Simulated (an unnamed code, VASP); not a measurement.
# Cross-check of Zr2CF2 between VASP and the unnamed code, part 2 of 3

Wanted: the spread between two codes on one cell, functional and k mesh. The cell is taken from a series of runs on this material, whose earlier steps may have relaxed, scaled, displaced or heated it; both programs get it as it stands.

VASP 6.6.1 and the unnamed code.

So far: Starting point; VASP: zone-centre phonons, PBE.

### 2. VASP: zone-centre phonons, PBE (continued)

Level of this step: PBE; plane waves and PAW (C, Zr_sv, F) (VASP).

OUTCAR, selected parts (step 2):

```text
ion  position               nearest neighbor table
   1  0.000  0.000  0.301-   2 2.27   3 2.27   3 2.27   2 2.27   3 2.27   2 2.27
   2  0.333  0.667  0.338-   1 2.27   1 2.27   1 2.27   4 2.33   4 2.33   4 2.33   3 3.11   3 3.11
                             3 3.11
   3  0.667  0.333  0.264-   1 2.27   1 2.27   1 2.27   5 2.33   5 2.33   5 2.33   2 3.11   2 3.11
                             2 3.11
   4  0.667  0.333  0.378-   2 2.33   2 2.33   2 2.33
   5  0.333  0.667  0.224-   3 2.33   3 2.33   3 2.33

  LATTYP: Found a hexagonal cell.
 ALAT       =     3.3044962338
 C/A-ratio  =    10.0469171853

 Subroutine GETGRP returns: Found 12 space group operations
 (whereof  6 operations were pure point group operations)

The static configuration has the point symmetry C_3v.
 The point group associated with its full space group is D_3d.

 Found     19 irreducible k-points:

   k-points           NKPTS =     19   k-points in BZ     NKDIM =     19   number of bands    NBANDS=     27

   dimension x,y,z NGX =    28 NGY =   28 NGZ =  270
   dimension x,y,z NGXF=    56 NGYF=   56 NGZF=  540

   ENCUT  =  600.0 eV  44.10 Ry    6.64 a.u.   6.60  6.60 66.31*2*pi/ulx,y,z

   NELECT =      42.0000    total number of electrons

 k-points in reciprocal lattice and weights: Automatic mesh
   0.00000000  0.00000000  0.00000000       0.007
   0.08333333 -0.00000000  0.00000000       0.042
   0.16666667 -0.00000000  0.00000000       0.042
   0.25000000 -0.00000000  0.00000000       0.042
   0.33333333 -0.00000000  0.00000000       0.042
   0.41666667 -0.00000000  0.00000000       0.042
   0.50000000 -0.00000000  0.00000000       0.021
   0.08333333  0.08333333  0.00000000       0.042
   0.16666667  0.08333333  0.00000000       0.083
[...]
0.33333333  0.25000000  0.00000000       0.083
   0.33333333  0.33333333  0.00000000       0.014

 average (electrostatic) potential at core
       1 -55.7920       2 -85.6555       3 -85.6555       4 -83.1046       5 -83.1047

  Total       -0.0086052     -0.0086052     -0.0599377      0.0000000      0.0000000      0.0000000
  in kB       -0.0439129     -0.0439129     -0.3058660      0.0000000      0.0000000      0.0000000
  external PRESSURE =      -0.1312306 kB  Pullay stress =       0.0000000 kB

  energy-cutoff  :      600.00
  volume of cell :      313.96
      direct lattice vectors                 reciprocal lattice vectors
     3.304496234  0.000000000  0.000000000     0.302617988  0.174716577  0.000000000
    -1.652248117  2.861777685  0.000000000     0.000000000  0.349433153  0.000000000
     0.000000000  0.000000000 33.200000000     0.000000000  0.000000000  0.030120482

 POSITION                                       TOTAL-FORCE (eV/Angst)
 -----------------------------------------------------------------------------------
      0.00000      0.00000     10.00000        -0.000000     -0.000000      0.000000
     -0.00000      1.90785     11.23046        -0.000000     -0.000000      0.004470
      1.65225      0.95393      8.76954         0.000000      0.000000     -0.004470
      1.65225      0.95393     12.56278         0.000000      0.000000      0.014076
     -0.00000      1.90785      7.43722        -0.000000     -0.000000     -0.014076
 -----------------------------------------------------------------------------------
    total drift:                                0.000000     -0.000000      0.000164

 Eigenvectors and eigenvalues of the dynamical matrix
 ----------------------------------------------------

   1 f  =   18.825211 THz   118.282292 2PiTHz  627.941462 cm-1    77.854784 meV
             X         Y         Z           dx          dy          dz
      0.000000  0.000000 10.000000    -0.000018   -0.971239   -0.000000
     -0.000000  1.907852 11.230462     0.000003    0.167071    0.000000
      1.652248  0.953926  8.769538     0.000003    0.167071   -0.000000
      1.652248  0.953926 12.562778     0.000000    0.020851    0.000000
     -0.000000  1.907852  7.437222     0.000000    0.020851   -0.000000

   2 f  =   18.825211 THz   118.282292 2PiTHz  627.941462 cm-1    77.854784 meV
             X         Y         Z           dx          dy          dz
      0.000000  0.000000 10.000000     0.971239   -0.000018   -0.000000
     -0.000000  1.907852 11.230462    -0.167071    0.000003   -0.000000
      1.652248  0.953926  8.769538    -0.167071    0.000003    0.000000
      1.652248  0.953926 12.562778    -0.020851    0.000000   -0.000000
     -0.000000  1.907852  7.437222    -0.020851    0.000000   -0.000000

   3 f  =   17.521605 THz   110.091490 2PiTHz  584.457828 cm-1    72.463503 meV
             X         Y         Z           dx          dy          dz
      0.000000  0.000000 10.000000     0.000000    0.000000    0.957312
     -0.000000  1.907852 11.230462    -0.000000   -0.000000   -0.197603
      1.652248  0.953926  8.769538    -0.000000   -0.000000   -0.197603
      1.652248  0.953926 12.562778    -0.000000    0.000000    0.052254
     -0.000000  1.907852  7.437222     0.000000    0.000000    0.052254

   4 f  =   12.293216 THz    77.240554 2PiTHz  410.057545 cm-1    50.840633 meV
             X         Y         Z           dx          dy          dz
      0.000000  0.000000 10.000000    -0.000000   -0.000000   -0.000000
     -0.000000  1.907852 11.230462     0.000000   -0.000000   -0.401965
      1.652248  0.953926  8.769538     0.000000   -0.000000    0.401965
      1.652248  0.953926 12.562778    -0.000000    0.000000    0.581742
     -0.000000  1.907852  7.437222    -0.000000   -0.000000   -0.581742

   5 f  =   11.694586 THz    73.479251 2PiTHz  390.089400 cm-1    48.364900 meV
             X         Y         Z           dx          dy          dz
      0.000000  0.000000 10.000000    -0.000000   -0.000000   -0.178267
     -0.000000  1.907852 11.230462     0.000000   -0.000000   -0.261294
      1.652248  0.953926  8.769538     0.000000   -0.000000   -0.261294
      1.652248  0.953926 12.562778    -0.000000    0.000000    0.644853
     -0.000000  1.907852  7.437222    -0.000000   -0.000000    0.644853

   6 f  =    7.012135 THz    44.058544 2PiTHz  233.899649 cm-1    28.999847 meV
             X         Y         Z           dx          dy          dz
      0.000000  0.000000 10.000000    -0.000000    0.000000   -0.000000
     -0.000000  1.907852 11.230462    -0.000000    0.000000   -0.581742
      1.652248  0.953926  8.769538    -0.000000    0.000000    0.581742
      1.652248  0.953926 12.562778     0.000000   -0.000000   -0.401965
     -0.000000  1.907852  7.437222     0.000000   -0.000000    0.401965

   7 f  =    6.929089 THz    43.536748 2PiTHz  231.129520 cm-1    28.656395 meV
             X         Y         Z           dx          dy          dz
      0.000000  0.000000 10.000000    -0.000003   -0.069444    0.000000
     -0.000000  1.907852 11.230462    -0.000012   -0.282518   -0.000000
      1.652248  0.953926  8.769538    -0.000012   -0.282518    0.000000
      1.652248  0.953926 12.562778     0.000027    0.646353   -0.000000
     -0.000000  1.907852  7.437222     0.000027    0.646353    0.000000

   8 f  =    6.929089 THz    43.536748 2PiTHz  231.129520 cm-1    28.656395 meV
             X         Y         Z           dx          dy          dz
      0.000000  0.000000 10.000000    -0.069444    0.000003    0.000000
     -0.000000  1.907852 11.230462    -0.282518    0.000012    0.000000
      1.652248  0.953926  8.769538    -0.282518    0.000012   -0.000000
      1.652248  0.953926 12.562778     0.646353   -0.000027    0.000000
     -0.000000  1.907852  7.437222     0.646353   -0.000027   -0.000000

   9 f  =    6.578076 THz    41.331268 2PiTHz  219.420986 cm-1    27.204723 meV
             X         Y         Z           dx          dy          dz
      0.000000  0.000000 10.000000     0.000000   -0.000000   -0.000000
     -0.000000  1.907852 11.230462    -0.000007    0.327592    0.000000
      1.652248  0.953926  8.769538     0.000007   -0.327592   -0.000000
      1.652248  0.953926 12.562778     0.000013   -0.626644    0.000000
     -0.000000  1.907852  7.437222    -0.000013    0.626644   -0.000000

  10 f  =    6.578076 THz    41.331268 2PiTHz  219.420986 cm-1    27.204723 meV
             X         Y         Z           dx          dy          dz
      0.000000  0.000000 10.000000     0.000000   -0.000000    0.000000
     -0.000000  1.907852 11.230462     0.327592    0.000007    0.000000
      1.652248  0.953926  8.769538    -0.327592   -0.000007   -0.000000
      1.652248  0.953926 12.562778    -0.626644   -0.000013    0.000000
     -0.000000  1.907852  7.437222     0.626644    0.000013    0.000000

  11 f  =    4.870717 THz    30.603618 2PiTHz  162.469636 cm-1    20.143659 meV
             X         Y         Z           dx          dy          dz
      0.000000  0.000000 10.000000    -0.000000   -0.000000    0.000000
     -0.000000  1.907852 11.230462    -0.000018    0.626644   -0.000000
      1.652248  0.953926  8.769538     0.000018   -0.626644    0.000000
      1.652248  0.953926 12.562778    -0.000010    0.327592   -0.000000
     -0.000000  1.907852  7.437222     0.000010   -0.327592    0.000000

  12 f  =    4.870717 THz    30.603618 2PiTHz  162.469636 cm-1    20.143659 meV
             X         Y         Z           dx          dy          dz
      0.000000  0.000000 10.000000    -0.000000   -0.000000   -0.000000
     -0.000000  1.907852 11.230462    -0.626644   -0.000018   -0.000000
      1.652248  0.953926  8.769538     0.626644    0.000018   -0.000000
      1.652248  0.953926 12.562778    -0.327592   -0.000010    0.000000
     -0.000000  1.907852  7.437222     0.327592    0.000010    0.000000

  13 f/i=    0.008972 THz     0.056375 2PiTHz    0.299285 cm-1     0.037107 meV
             X         Y         Z           dx          dy          dz
      0.000000  0.000000 10.000000    -0.071552   -0.216224   -0.000000
     -0.000000  1.907852 11.230462    -0.196764   -0.594604   -0.000000
      1.652248  0.953926  8.769538    -0.196764   -0.594604   -0.000000
      1.652248  0.953926 12.562778    -0.089849   -0.271515   -0.000000
     -0.000000  1.907852  7.437222    -0.089849   -0.271515   -0.000000

  14 f/i=    0.008972 THz     0.056375 2PiTHz    0.299285 cm-1     0.037107 meV
             X         Y         Z           dx          dy          dz
      0.000000  0.000000 10.000000    -0.216224    0.071552   -0.000000
     -0.000000  1.907852 11.230462    -0.594604    0.196764   -0.000000
      1.652248  0.953926  8.769538    -0.594604    0.196764   -0.000000
      1.652248  0.953926 12.562778    -0.271515    0.089849   -0.000000
     -0.000000  1.907852  7.437222    -0.271515    0.089849   -0.000000

  15 f/i=    0.009561 THz     0.060073 2PiTHz    0.318917 cm-1     0.039541 meV
             X         Y         Z           dx          dy          dz
      0.000000  0.000000 10.000000     0.000000    0.000000   -0.227542
     -0.000000  1.907852 11.230462     0.000000    0.000000   -0.626641
      1.652248  0.953926  8.769538     0.000000    0.000000   -0.626641
      1.652248  0.953926 12.562778     0.000000    0.000000   -0.285366
     -0.000000  1.907852  7.437222     0.000000    0.000000   -0.285366

 ELASTIC MODULI CONTR FROM IONIC RELAXATION (kBar)
 Direction    XX          YY          ZZ          XY          YZ          ZX
 --------------------------------------------------------------------------------
 XX        -105.7722    -61.7152   -216.2961      0.0000     74.6470     -0.0000
 YY         -61.7152   -105.7722   -216.2961      0.0000    -74.6470     -0.0000
 ZZ        -216.2961   -216.2961   -560.1288      0.0000      0.0000     -0.0000
 XY           0.0000      0.0000      0.0000    -22.0285     -0.0000     78.4068
 YZ          74.6470    -74.6470      0.0000     -0.0000   -255.3990      0.0000
 ZX          -0.0000     -0.0000     -0.0000     78.4068      0.0000   -280.0494
 --------------------------------------------------------------------------------
```

[end of part 2 of 3]

[Lines on the potential files, build, host, timing and source positions are cut from VASP's logs without a mark.]

[Logs are printed without paths, hosts, clocks, repeated set-up lines and the standing remarks that a program may print on its own settings, such as how far it seeks lower states.]

[Hosts, paths, dates, database ids (printed as entryN), source tags and the programs' standing remarks are cut or masked in the printed files.]

[VASP runs that did not converge can be left out without a line of their own.]
